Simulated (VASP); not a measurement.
These are r2SCAN meta-GGA, VASP's PBE PAW potentials (set 64) (plane waves; VASP) values and carry that method's errors. Each cell was relaxed at this level, without spin-orbit coupling.

Problem. Which of these comes out without a gap?
(A) MgSe, Fm-3m (225)
(B) ZnF2, P4_2/mnm (136)
(C) MgO, Fm-3m (225)
(D) K, Im-3m (229)

Solution. D, K, Im-3m (229). The others have gaps of 4.21 eV (ZnF2, P4_2/mnm (136)), 5.73 eV (MgO, Fm-3m (225)), 2.45 eV (MgSe, Fm-3m (225)).
